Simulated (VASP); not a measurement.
# NiO with PBE + D3(BJ) + U: from relaxation to properties, part 5 of 10

What structure does NiO take at this level, and what are its properties? The start is a cell from a database of measured crystal structures.

VASP 6.6.1, plane waves and PAW; the level of theory is named at each step.

Still holding for the runs below: The magnetic order is the lowest of the few collinear ones that converged above; longer or canted patterns were not tried. The cell is doubled for it, so bands and modes from the zone boundary of the chemical cell fold onto Γ and the labels are those of the larger cell.

So far, gap on the k-mesh (eV): step 2 (magnetic order: ferromagnetic) 1.92; step 3 (magnetic order: antiferromagnetic, q = (0, 0, 1/2)) 3.16; step 4 (magnetic order: antiferromagnetic, q = (1/2, 1/2, 0)) 2.04; step 6 (full relaxation (PBE + D3(BJ) + U)) 3.17.

## (7) Density, ELF and potential (PBE + D3(BJ) + U)

Level of this step: PBE with D3(BJ), DFT+U (Ni d 5 eV), spin-polarised from an antiferromagnetic start; plane waves and PAW (Ni, O) (VASP).

A single point on the relaxed cell gives a clean self-consistent state, with density, ELF and potential written out.

File INCAR:

```
SYSTEM = NiO
PREC = Accurate
ENCUT = 520
EDIFF = 1E-06
NELM = 100
ISMEAR = 0
SIGMA = 0.05
LREAL = .FALSE.
ALGO = Normal
GGA = PE
IVDW = 12
NBANDS = 24
ISPIN = 2
MAGMOM = 1.69 -1.69 0 0
LDAU = .TRUE.
LDAUTYPE = 2
LDAUL = 2 -1
LDAUU = 5 0
LDAUJ = 0 0
LDAUPRINT = 1
LASPH = .TRUE.
LMAXMIX = 4
LORBIT = 11
LWAVE = .FALSE.
LCHARG = .TRUE.
ISIF = 2
LELF = .TRUE.
LVHAR = .TRUE.
```

File POSCAR:

```
NiO
1.0
    0.0000000000      2.0829255300      2.0829255300
    2.0829255300      0.0000000000      2.0829255300
    4.1646130828      4.1646130828      0.0012379773
Ni O
2 2
Direct
    0.0000000000      0.0000000000      0.0000000000
    0.0000000000      0.0000000000      0.5000000000
    0.5000000000      0.5000000000      0.2500000000
    0.5000000000      0.5000000000      0.7500000000
```

File KPOINTS:

```
Automatic mesh
0
Gamma
9 9 9
0 0 0
```

Potentials, in the order of the species: Ni and O (PBE family, release 64).

On the command line:

```
$ mpirun -np 4 vasp_std
```

Log:

```text
[banner, memory and clock lines left out]
running    4 mpi-ranks, on    1 nodes
 distrk:  each k-point on    4 cores,    1 groups
 distr:  one band on    1 cores,    4 groups

 POSCAR found type information on POSCAR NiO
 POSCAR found :  2 types and       4 ions
 LDA part: xc-table for (Slater+PW92), standard interpolation
 POSCAR, INCAR and KPOINTS ok, starting setup
 FFT: planning ... GRIDC
 FFT: planning ... GRID_SOFT
 FFT: planning ... GRID
 WAVECAR not read
 entering main loop
       N       E                     dE             d eps       ncg     rms          rms(c)
DAV:   1     0.247066098020E+03    0.24707E+03   -0.15366E+04  8480   0.178E+03
DAV:   2     0.284399184860E+01   -0.24422E+03   -0.22122E+03  8768   0.361E+02
DAV:   3    -0.204057610915E+02   -0.23250E+02   -0.22488E+02  9496   0.129E+02
DAV:   4    -0.207938026666E+02   -0.38804E+00   -0.38769E+00  9040   0.170E+01
DAV:   5    -0.208025432176E+02   -0.87406E-02   -0.87403E-02 10048   0.246E+00    0.218E+01
DAV:   6    -0.195399436763E+02    0.12626E+01   -0.20201E+01 11760   0.103E+02    0.231E+01
DAV:   7    -0.205837166004E+02   -0.10438E+01   -0.43986E+00  9832   0.423E+01    0.116E+01
DAV:   8    -0.207653129622E+02   -0.18160E+00   -0.91971E-01 11360   0.184E+01    0.859E+00
DAV:   9    -0.208732982009E+02   -0.10799E+00   -0.14030E-01 10224   0.135E+01    0.145E+00
DAV:  10    -0.208701389751E+02    0.31592E-02   -0.67536E-02 12200   0.507E+00    0.423E-01
DAV:  11    -0.208725191252E+02   -0.23802E-02   -0.21626E-02  8296   0.148E+00    0.133E-01
DAV:  12    -0.208727600538E+02   -0.24093E-03   -0.35921E-04 10704   0.228E-01    0.754E-02
DAV:  13    -0.208728604102E+02   -0.10036E-03   -0.19068E-04 10408   0.404E-01    0.452E-02
DAV:  14    -0.208728764727E+02   -0.16062E-04   -0.66016E-05 10240   0.190E-01    0.119E-02
DAV:  15    -0.208728788934E+02   -0.24207E-05   -0.11329E-05  9248   0.369E-02    0.474E-03
DAV:  16    -0.208728793123E+02   -0.41897E-06   -0.36702E-07  5008   0.159E-02
   1 F= -.21941583E+02 E0= -.21941583E+02  d E =-.264286E-17  mag=     0.0000
```

It took 23 s on 4 MPI ranks of Intel Xeon 6975P-C (Granite Rapids), shared host; peak memory 0.66 GiB; 86 s of CPU time.

OUTCAR, selected parts (step 7):

```text
   ENCUT  =  520.0 eV  38.22 Ry    6.18 a.u.   5.48  5.48 10.95*2*pi/ulx,y,z

   NELECT =      32.0000    total number of electrons

atom =   1  type =  1  l = 2

 onsite density matrix

spin component  1

  0.9802 -0.0000  0.0000 -0.0000  0.0000
 -0.0000  0.9802  0.0000  0.0000 -0.0000
  0.0000  0.0000  1.0243  0.0000 -0.0000
 -0.0000  0.0000  0.0000  0.9802  0.0000
  0.0000 -0.0000 -0.0000  0.0000  1.0243

spin component  2

  0.9778 -0.0000  0.0004 -0.0000  0.0000
 -0.0000  0.9778  0.0002  0.0000 -0.0003
  0.0004  0.0002  0.1775  0.0002 -0.0000
 -0.0000  0.0000  0.0002  0.9778  0.0003
  0.0000 -0.0003 -0.0000  0.0003  0.1775

 occupancies and eigenvectors

  o =  0.1775  v =  0.0000  0.0000  0.0000  0.0000  0.0000 -0.0004 -0.0002  1.0000 -0.0002  0.0000      0.0000  0.0000  0.0000  0.0000  0.0000  0.0000  0.0000  0.0000  0.0000  0.0000
  o =  0.1775  v =  0.0000  0.0000  0.0000  0.0000  0.0000  0.0000  0.0004 -0.0000 -0.0004  1.0000      0.0000  0.0000  0.0000  0.0000  0.0000  0.0000  0.0000  0.0000  0.0000  0.0000
  o =  0.9778  v =  0.0000  0.0000  0.0000  0.0000  0.0000  0.0000  0.7071  0.0000 -0.7071 -0.0005      0.0000  0.0000  0.0000  0.0000  0.0000  0.0000  0.0000  0.0000  0.0000  0.0000
  o =  0.9778  v =  0.0000  0.0000  0.0000  0.0000  0.0000  0.8165  0.4082  0.0005  0.4083  0.0000      0.0000  0.0000  0.0000  0.0000  0.0000  0.0000  0.0000  0.0000  0.0000  0.0000
  o =  0.9778  v =  0.0000  0.0000  0.0000  0.0000  0.0000 -0.5774  0.5774 -0.0000  0.5774  0.0000      0.0000  0.0000  0.0000  0.0000  0.0000  0.0000  0.0000  0.0000  0.0000  0.0000
  o =  0.9802  v =  0.0000  0.7071 -0.0000 -0.7071  0.0001  0.0000  0.0000  0.0000  0.0000  0.0000      0.0000  0.0000  0.0000  0.0000  0.0000  0.0000  0.0000  0.0000  0.0000  0.0000
  o =  0.9802  v = -0.8165 -0.4082  0.0001 -0.4082  0.0000  0.0000  0.0000  0.0000  0.0000  0.0000      0.0000  0.0000  0.0000  0.0000  0.0000  0.0000  0.0000  0.0000  0.0000  0.0000
  o =  0.9802  v = -0.5774  0.5773 -0.0000  0.5773 -0.0000  0.0000  0.0000  0.0000  0.0000  0.0000      0.0000  0.0000  0.0000  0.0000  0.0000  0.0000  0.0000  0.0000  0.0000  0.0000
  o =  1.0243  v = -0.0001 -0.0000 -1.0000 -0.0000 -0.0000  0.0000  0.0000  0.0000  0.0000  0.0000      0.0000  0.0000  0.0000  0.0000  0.0000  0.0000  0.0000  0.0000  0.0000  0.0000
  o =  1.0243  v =  0.0000 -0.0000 -0.0000  0.0000  1.0000  0.0000  0.0000  0.0000  0.0000  0.0000      0.0000  0.0000  0.0000  0.0000  0.0000  0.0000  0.0000  0.0000  0.0000  0.0000

atom =   2  type =  1  l = 2

 onsite density matrix

spin component  1

spin component  2

 occupancies and eigenvectors

  o =  0.1775  v = -0.0004 -0.0002  1.0000 -0.0002  0.0000  0.0000  0.0000  0.0000  0.0000  0.0000      0.0000  0.0000  0.0000  0.0000  0.0000  0.0000  0.0000  0.0000  0.0000  0.0000
  o =  0.1775  v =  0.0000  0.0004 -0.0000 -0.0004  1.0000  0.0000  0.0000  0.0000  0.0000  0.0000      0.0000  0.0000  0.0000  0.0000  0.0000  0.0000  0.0000  0.0000  0.0000  0.0000
  o =  0.9778  v =  0.0000  0.7071  0.0000 -0.7071 -0.0005  0.0000  0.0000  0.0000  0.0000  0.0000      0.0000  0.0000  0.0000  0.0000  0.0000  0.0000  0.0000  0.0000  0.0000  0.0000
  o =  0.9778  v =  0.8165  0.4082  0.0005  0.4083  0.0000  0.0000  0.0000  0.0000  0.0000  0.0000      0.0000  0.0000  0.0000  0.0000  0.0000  0.0000  0.0000  0.0000  0.0000  0.0000
  o =  0.9778  v = -0.5774  0.5774 -0.0000  0.5774  0.0000  0.0000  0.0000  0.0000  0.0000  0.0000      0.0000  0.0000  0.0000  0.0000  0.0000  0.0000  0.0000  0.0000  0.0000  0.0000
  o =  0.9802  v =  0.0000  0.0000  0.0000  0.0000  0.0000  0.0000 -0.7071 -0.0000  0.7071 -0.0001      0.0000  0.0000  0.0000  0.0000  0.0000  0.0000  0.0000  0.0000  0.0000  0.0000
  o =  0.9802  v =  0.0000  0.0000  0.0000  0.0000  0.0000 -0.8165 -0.4082  0.0001 -0.4082  0.0000      0.0000  0.0000  0.0000  0.0000  0.0000  0.0000  0.0000  0.0000  0.0000  0.0000
  o =  0.9802  v =  0.0000  0.0000  0.0000  0.0000  0.0000  0.5774 -0.5773  0.0000 -0.5773  0.0000      0.0000  0.0000  0.0000  0.0000  0.0000  0.0000  0.0000  0.0000  0.0000  0.0000
  o =  1.0243  v =  0.0000  0.0000  0.0000  0.0000  0.0000 -0.0001 -0.0000 -1.0000 -0.0000 -0.0000      0.0000  0.0000  0.0000  0.0000  0.0000  0.0000  0.0000  0.0000  0.0000  0.0000
  o =  1.0243  v =  0.0000  0.0000  0.0000  0.0000  0.0000  0.0000 -0.0000 -0.0000  0.0000  1.0000      0.0000  0.0000  0.0000  0.0000  0.0000  0.0000  0.0000  0.0000  0.0000  0.0000

 E-fermi :   6.7751

 spin component 1
 k-point     1 :       0.0000    0.0000    0.0000
  band No.  band energies     occupation
    ...
     12       5.5088      1.00000
     13       5.5088      1.00000
     14       5.5165      1.00000
     15       5.6954      1.00000
     16       5.6955      1.00000
     17       9.8587      0.00000
     18      10.4342      0.00000
     19      10.4348      0.00000
     20      13.7690      0.00000
     21      18.3648      0.00000
    ...

 k-point     2 :       0.1111    0.0000   -0.0000
  band No.  band energies     occupation
    ...
     12       4.9928      1.00000
     13       5.0471      1.00000
     14       5.1102      1.00000
     15       6.0396      1.00000
     16       6.1428      1.00000
     17      10.2661      0.00000
     18      10.3393      0.00000
     19      10.7181      0.00000
     20      14.5043      0.00000
     21      18.1936      0.00000
    ...

 Edisp (eV)   -1.06870

  Total       0.00391     0.00391     0.00391    -0.01633     0.01633     0.01633
  in kB       0.17325     0.17325     0.17325    -0.72433     0.72433     0.72433
  external pressure =        0.17 kB  Pullay stress =        0.00 kB

 POSITION                                       TOTAL-FORCE (eV/Angst)
 -----------------------------------------------------------------------------------
      0.00000      0.00000      0.00000         0.000000      0.000000     -0.000000
      2.08231      2.08231      0.00062         0.000000      0.000000     -0.000000
      2.08262      2.08262      2.08324        -0.000000     -0.000000     -0.000000
      4.16492      4.16492      2.08385        -0.000000     -0.000000      0.000000
 -----------------------------------------------------------------------------------
    total drift:                                0.000000     -0.000000     -0.000000

  FREE ENERGIE OF THE ION-ELECTRON SYSTEM (eV)
  ---------------------------------------------------
  free  energy   TOTEN  =       -21.9415825293 eV

  energy  without entropy=      -21.9415825293  energy(sigma->0) =      -21.94158253

[... 6 parts as in an earlier step ...]

[... 11 further parts left out ...]
```

With spin, VASP writes an ELF for each channel.

This step gave:

```
SCF cycles        : 16
Fermi energy      : 6.775 eV
pressure          : 0.01733 GPa
gap on the k-mesh : 3.169 eV
```

Valence electrons inside each PAW sphere by angular momentum. Sphere charges, by row:

```tsv
atom	s (e)	p (e)	d (e)	tot (e)
Ni1	0.342	0.425	8.25	9.018
Ni2	0.342	0.425	8.25	9.018
O3	1.551	3.469	0	5.021
O4	1.551	3.469	0	5.021
```

Spin density in the ac plane at fractional y = 0.000, with atoms of Ni within 0.2 Å of it.

Ten even steps from '0' (-3.2 e/Å³) to '9' (3.2 e/Å³):
```
997655544455567
777655544445556
566555544444555
555555544444455
555555544444445
555555544455544
444444445555555
544444445555555
455444555444444
445555555444444
444555555444444
444455555444433
234445555444322
023444555444320
002444555544420
002344455544432
222344455554443
433444455555444
444444455555544
444444455555554
444444455544455
555555554444444
455555554444444
544555444555555
554444444555555
555444444555555
555544444555566
765554444555677
976555444555679
997555444455579
```
Columns run along a (2.9 Å), rows up along c (5.9 Å). Atoms in or near the plane, at fractional coordinates: Ni at (0.00, 0.00), Ni at (0.00, 0.50).

ELF of up spins in the ac plane at fractional y = 0.000, with atoms of Ni within 0.2 Å of it. It is the smooth field of the valence electrons, not physical close to the nuclei.

Ten even steps from '0' (0.00) to '9' (0.18):
```
000179544459710
000169655556961
311379756765797
976799657887569
799997556898655
456765445788754
445555444567654
445676544455554
445788754456765
755689865579999
996578875699767
379756765797311
016965555696100
001795444597100
000397444479300
000179544459710
000169655556961
311379756765797
976799657887569
799997556898655
456765445788754
445555444567654
445676544455554
445788754456765
755689865579999
996578875699767
379756765797311
016965555696100
001795444597100
000397444479300
```
Columns run along a (2.9 Å), rows up along c (5.9 Å). Atoms in or near the plane, at fractional coordinates: Ni at (0.00, 0.00), Ni at (0.00, 0.50).

Valence density in the ac plane at fractional y = 0.000, with atoms of Ni within 0.2 Å of it. It is the smooth field of the valence electrons, not physical close to the nuclei.

Values in e/Å³, 24 rows by 15 columns, each cell a mean:
```
11 11  8  4  2  0  0  0  0  0  0  0  1  4  8
 6  7  6  4  2  1  0  0  0  0  0  0  0  1  3
 2  3  3  2  1  0  0  0  0  0  0  0  0  0  1
 0  1  1  1  1  0  0  0  0  0  0  0  0  0  0
 0  0  0  0  0  0  0  0  0  0  0  0  0  0  0
 0  0  0  0  0  0  0  0  0  0  0  0  0  0  0
 0  0  0  0  0  0  0  0  0  0  0  0  0  0  0
 0  0  0  0  0  0  0  0  0  0  0  0  0  0  0
 1  1  0  0  0  0  0  0  0  0  0  1  2  2  2
 5  3  1  0  0  0  0  0  0  0  1  2  4  5  6
10  7  3  1  0  0  0  0  0  0  0  2  4  8 11
14 11  7  3  1  0  0  0  0  0  0  1  3  7 12
11 11  8  4  2  0  0  0  0  0  0  0  1  4  8
 6  7  6  4  2  1  0  0  0  0  0  0  0  1  3
 2  3  3  2  1  0  0  0  0  0  0  0  0  0  1
 0  1  1  1  1  0  0  0  0  0  0  0  0  0  0
 0  0  0  0  0  0  0  0  0  0  0  0  0  0  0
 0  0  0  0  0  0  0  0  0  0  0  0  0  0  0
 0  0  0  0  0  0  0  0  0  0  0  0  0  0  0
 0  0  0  0  0  0  0  0  0  0  0  0  0  0  0
 1  1  0  0  0  0  0  0  0  0  0  1  2  2  2
 5  3  1  0  0  0  0  0  0  0  1  2  4  5  6
10  7  3  1  0  0  0  0  0  0  0  2  4  8 11
14 11  7  3  1  0  0  0  0  0  0  1  3  7 12
```
Columns run along a (2.9 Å), rows up along c (5.9 Å). Atoms in or near the plane, at fractional coordinates: Ni at (0.00, 0.00), Ni at (0.00, 0.50).

In this run the pressure is 0.02 GPa, small enough to go on.

[end of part 5 of 10]

[Lines on the potential files, build, host, timing and source positions are cut from VASP's logs without a mark.]

[Logs are printed without paths, hosts, clocks, repeated set-up lines and the standing remarks that a program may print on its own settings, such as how far it seeks lower states.]

[Hosts, paths, dates, database ids (printed as entryN), source tags and the programs' standing remarks are cut or masked in the printed files.]

[A measured line is paired with the nearest computed mode of its activity, which favours agreement.]

[In band tables of VASP the shares of atoms and orbitals are scaled to a sum of 1 inside the atoms' spheres.]
